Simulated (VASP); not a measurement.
# InSbI2 in VASP: single point with PBE

Aim: the single point of InSbI2 with PBE.

All numbers are computed with VASP 6.6.1; they aren't measurements. Logs are shortened: lines on timing, memory, paths and dates and some standing lists are left out, and cuts for length are marked.

**1. The cell of the first run**

The cell holds a slab with vacuum, 4 atoms: a = 4.869 Å, b = 4.869 Å, c = 19.190 Å, α = 90.00°, β = 90.00°, γ = 120.00°.

**2. Single point, PBE, non-collinear spin, zero start, spin-orbit coupling**

Input file INCAR:

```
SYSTEM = InSbI2
PREC = Accurate ; ENCUT = 520
EDIFF = 1E-6 ; ISMEAR = -1
SIGMA = 0.05 ; LREAL = .FALSE.
LASPH = .TRUE. ; NELM = 150
ALGO = Normal ; ISIF = 2
LWAVE = .FALSE. ; LCHARG = .FALSE.
MAGMOM = 0 0 0 0 0 0 0 0 0 0 0 0 ; LORBIT = 11
LSORBIT = .TRUE. ; GGA_COMPAT = .FALSE.
LORBMOM = .TRUE. ; GGA = PE
NBANDS = 46
```

Input file KPOINTS:

```
regular mesh
0
G
  5 5 1
  0 0 0
```

Input file POSCAR:

```
InSbI2
1.0
    4.8690414223      0.0000000000      0.0000000000
   -2.4345207112      4.2167135638      0.0000000000
    0.0000000000      0.0000000000     19.1900000000
In Sb I
1 1 2
Direct
    0.3333333333      0.6666666667      0.5209729592
    0.6666666667      0.3333333333      0.4796188595
    0.3333333333      0.6666666667      0.6626605056
    0.6666666667      0.3333333333      0.3367476756
```

Potentials or basis: VASP PAW PBE potentials, release 64 (In_d, Sb, I).

Started as:

```sh
$ cat potpaw_PBE.64/In_d/POTCAR potpaw_PBE.64/Sb/POTCAR potpaw_PBE.64/I/POTCAR > POTCAR
$ mpirun -np 1 vasp_ncl > vasp.out
```

OUTCAR:

```text
SYSTEM = InSbI2
   PREC = Accurate
   ENCUT = 520
   EDIFF = 1E-6
   ISMEAR = -1
   LREAL = .FALSE.
   LASPH = .TRUE.
   NELM = 150
   ISIF = 2
   LORBIT = 11
   LSORBIT = .TRUE.
   GGA = PE

 ion  position               nearest neighbor table
   1  0.333  0.667  0.521-   3 2.72   2 2.92   2 2.92   2 2.92
   2  0.667  0.333  0.480-   4 2.74   1 2.92   1 2.92   1 2.92
   3  0.333  0.667  0.663-   1 2.72
   4  0.667  0.333  0.337-   2 2.74

  LATTYP: Found a hexagonal cell.
 ALAT       =     4.8690414223
 C/A-ratio  =     3.9412275098

  Lattice vectors:

 A1 = (   4.8690414223,   0.0000000000,   0.0000000000)
 A2 = (  -2.4345207112,   4.2167135638,   0.0000000000)
 A3 = (   0.0000000000,   0.0000000000,  19.1900000000)

Analysis of symmetry for initial positions (statically):
=====================================================================
 Subroutine PRICEL returns:
 Original cell was already a primitive cell.

 Routine SETGRP: Setting up the symmetry group for a
 hexagonal supercell.

 Subroutine GETGRP returns: Found  6 space group operations
 (whereof  6 operations were pure point group operations)
 out of a pool of 24 trial point group operations.

The static configuration has the point symmetry C_3v.

Analysis of symmetry for dynamics (positions and initial velocities):
=====================================================================
 Subroutine PRICEL returns:
 Original cell was already a primitive cell.

 Routine SETGRP: Setting up the symmetry group for a
 hexagonal supercell.

 Subroutine GETGRP returns: Found  6 space group operations
 (whereof  6 operations were pure point group operations)
 out of a pool of 24 trial point group operations.

The dynamic configuration has the point symmetry C_3v.

Analysis of structural, dynamic, and magnetic symmetry:
=====================================================================
 Subroutine PRICEL returns:
 Original cell was already a primitive cell.

 Routine SETGRP: Setting up the symmetry group for a
 hexagonal supercell.

 Subroutine GETGRP returns: Found  6 space group operations
 (whereof  6 operations were pure point group operations)
 out of a pool of 24 trial point group operations.

The overall configuration has the point symmetry C_3v.

 Subroutine INISYM returns: Found  6 space group operations
 (whereof  6 operations are pure point group operations),
 and found     1 'primitive' translations

----------------------------------------------------------------------------------------

                                     Primitive cell

  volume of cell :     393.9967

  direct lattice vectors                    reciprocal lattice vectors
     4.869041422  0.000000000  0.000000000     0.205379234  0.118575756  0.000000000
    -2.434520711  4.216713564  0.000000000     0.000000000  0.237151513  0.000000000
     0.000000000  0.000000000 19.190000000     0.000000000  0.000000000  0.052110474

  length of vectors
     4.869041422  4.869041422 19.190000000     0.237151513  0.237151513  0.052110474

  position of ions in fractional coordinates (direct lattice)
     0.333333333  0.666666667  0.520972959
     0.666666667  0.333333333  0.479618860
     0.333333333  0.666666667  0.662660506
     0.666666667  0.333333333  0.336747676

  ion indices of the primitive-cell ions
   primitive index   ion index
                 1           1
                 2           2
                 3           3
                 4           4

----------------------------------------------------------------------------------------

 KPOINTS: regular mesh

[... 88 lines left out ...]

 number of electron      32.0000008 magnetization      -0.0000000      0.0000000      0.0000000

 Free energy of the ion-electron system (eV)
  ---------------------------------------------------
  ext. energy  EPLUGINS =         0.00000000
  ---------------------------------------------------
  free energy    TOTEN  =       -11.05189475 eV

  energy without entropy =      -11.04919442  energy(sigma->0) =      -11.05054459

 E-fermi :  -1.9043     XC(G=0):  -3.9829

 val. band max:       -2.0487925075   @ k =   0.0000   0.0000   0.0000
 cond. band min:      -1.7832934617   @ k =   0.0000   0.0000   0.0000
 fundamental gap:      0.2654990458
 Fermi energy:        -1.9042920153

 k-point     1 :       0.0000    0.0000    0.0000
  band No.  band energies     occupation
      1     -16.8201      1.00000
      2     -16.8201      1.00000
      3     -16.8069      1.00000
      4     -16.8069      1.00000
      5     -16.0102      1.00000
      6     -16.0102      1.00000
[... 318 lines left out ...]
     43       4.4109      0.00000
     44       4.4816      0.00000
 [bands above 44 left out]

------------------------ aborting loop because EDIFF is reached ----------------------------------------

  FORCE on cell =-STRESS in cart. coord.  units (eV):
  Direction    XX          YY          ZZ          XY          YZ          ZX
  --------------------------------------------------------------------------------------
  -------------------------------------------------------------------------------------
  Total        0.0694251      0.0694251      0.4018557     -0.0000000     -0.0000000      0.0000000
  in kB        0.2823154      0.2823154      1.6341359     -0.0000000     -0.0000000      0.0000000
  external PRESSURE =       0.7329223 kB  Pullay stress =       0.0000000 kB

 VOLUME and BASIS-vectors are now :
 -----------------------------------------------------------------------------
  energy-cutoff  :      520.00
  volume of cell :      394.00
      direct lattice vectors                 reciprocal lattice vectors
     4.869041422  0.000000000  0.000000000     0.205379234  0.118575756  0.000000000
    -2.434520711  4.216713564  0.000000000     0.000000000  0.237151513  0.000000000
     0.000000000  0.000000000 19.190000000     0.000000000  0.000000000  0.052110474

 POSITION                                       TOTAL-FORCE (eV/Angst)
 -----------------------------------------------------------------------------------
     -0.00000      2.81114      9.99747        -0.000000      0.000000     -0.060110
      2.43452      1.40557      9.20389         0.000000      0.000000      0.080763
     -0.00000      2.81114     12.71646         0.000000      0.000000      0.065836
      2.43452      1.40557      6.46219         0.000000     -0.000000     -0.086489
 -----------------------------------------------------------------------------------
    total drift:                               -0.000000      0.000000     -0.000608

  FREE ENERGIE OF THE ION-ELECTRON SYSTEM (eV)
  ---------------------------------------------------
  free  energy   TOTEN  =       -11.0518947492 eV

  energy  without entropy=      -11.0491944248  energy(sigma->0) =      -11.05054459

 orbital moment (x)

 # of ion     p       d       tot
 ----------------------------------------
  1         0.000  -0.000   0.000
  2         0.000  -0.000   0.000
  3        -0.000   0.000   0.000
  4        -0.000  -0.000  -0.000
 ----------------------------------------
            0.000  -0.000   0.000

 orbital moment (y)

 # of ion     p       d       tot
 ----------------------------------------
  1         0.000   0.000   0.000
  2        -0.000   0.000  -0.000
  3         0.000   0.000   0.000
  4         0.000   0.000   0.000
 ----------------------------------------
            0.000   0.000   0.000

 orbital moment (z)

 # of ion     p       d       tot
 ----------------------------------------
  1         0.000   0.000   0.000
  2         0.000  -0.000  -0.000
  3         0.000   0.000   0.000
  4         0.000  -0.000  -0.000
 ----------------------------------------
            0.000   0.000   0.000

 Spin-Orbit-Coupling matrix elements

 Ion:    1  E_soc:     -0.0757232
 l=   1
     0.0000000    -0.0066299    -0.0057830
    -0.0066299     0.0000000    -0.0066299
    -0.0057830    -0.0066299     0.0000000
 l=   2
     0.0000000    -0.0012710     0.0000000    -0.0012710    -0.0048949
    -0.0012710     0.0000000    -0.0038170    -0.0012060    -0.0012710
     0.0000000    -0.0038170     0.0000000    -0.0038170     0.0000000
    -0.0012710    -0.0012060    -0.0038170     0.0000000    -0.0012710
    -0.0048949    -0.0012710     0.0000000    -0.0012710     0.0000000
 l=   3
     0.0000000     0.0000000     0.0000000     0.0000000     0.0000000     0.0000000     0.0000000
     0.0000000     0.0000000     0.0000000     0.0000000     0.0000000     0.0000000     0.0000000
     0.0000000     0.0000000     0.0000000     0.0000000     0.0000000     0.0000000     0.0000000
     0.0000000     0.0000000     0.0000000     0.0000000     0.0000000     0.0000000     0.0000000
[... 49 lines left out ...]
 l=   2
     0.0000000    -0.0000025     0.0000000    -0.0000025    -0.0000028
    -0.0000025     0.0000000     0.0000246    -0.0000043    -0.0000025
     0.0000000     0.0000246     0.0000000     0.0000246     0.0000000
    -0.0000025    -0.0000043     0.0000246     0.0000000    -0.0000025
    -0.0000028    -0.0000025     0.0000000    -0.0000025     0.0000000
 l=   3
     0.0000000     0.0000000     0.0000000     0.0000000     0.0000000     0.0000000     0.0000000
     0.0000000     0.0000000     0.0000000     0.0000000     0.0000000     0.0000000     0.0000000
     0.0000000     0.0000000     0.0000000     0.0000000     0.0000000     0.0000000     0.0000000
     0.0000000     0.0000000     0.0000000     0.0000000     0.0000000     0.0000000     0.0000000
     0.0000000     0.0000000     0.0000000     0.0000000     0.0000000     0.0000000     0.0000000
     0.0000000     0.0000000     0.0000000     0.0000000     0.0000000     0.0000000     0.0000000
     0.0000000     0.0000000     0.0000000     0.0000000     0.0000000     0.0000000     0.0000000

 total charge

# of ion       s       p       d       tot
------------------------------------------
    1        0.884   0.618   9.870  11.372
    2        1.178   1.193   0.028   2.399
    3        1.514   2.757   0.011   4.281
    4        1.517   2.738   0.015   4.271
--------------------------------------------------
tot          5.093   7.307   9.923  22.323

 magnetization (x)

# of ion       s       p       d       tot
------------------------------------------
    1       -0.000   0.000   0.000   0.000
    2        0.000  -0.000  -0.000  -0.000
    3        0.000   0.000   0.000   0.000
    4        0.000   0.000   0.000   0.000
--------------------------------------------------
tot          0.000   0.000   0.000   0.000

 magnetization (y)

# of ion       s       p       d       tot
------------------------------------------
    1        0.000   0.000  -0.000  -0.000
    2        0.000  -0.000   0.000  -0.000
    3        0.000   0.000  -0.000  -0.000
    4        0.000   0.000   0.000   0.000
--------------------------------------------------
tot          0.000  -0.000  -0.000  -0.000

 magnetization (z)

# of ion       s       p       d       tot
------------------------------------------
    1        0.000   0.000  -0.000   0.000
    2       -0.000   0.000   0.000  -0.000
    3        0.000  -0.000  -0.000  -0.000
    4       -0.000   0.000   0.000  -0.000
--------------------------------------------------
tot          0.000   0.000  -0.000   0.000
```

It took 9.4 min on 1 thread of AMD EPYC 7R13 (Zen 3), shared host; peak memory 1.2 GiB.

Results:

| Item | Value |
| --- | --- |
| Free energy | -11.0519 eV |
| Largest force | 0.086 eV/Å |
| Net moment | 0.00 μB per cell |
| Valence electrons inside the program's atomic spheres | In 11.37; Sb 2.40; I 4.28, 4.27 |

Forces on the atoms (eV/Å):
```
In   0.000  0.000 -0.060
Sb   0.000  0.000  0.081
I    0.000  0.000  0.066
I    0.000  0.000 -0.086
```

Moments on the atoms (μB; x, y, z):
```
In  0.00 0.00 0.00
Sb  0.00 0.00 0.00
I   0.00 0.00 0.00
I   0.00 0.00 0.00
```

Caveat: there is no dipole correction, which matters where the two faces differ.
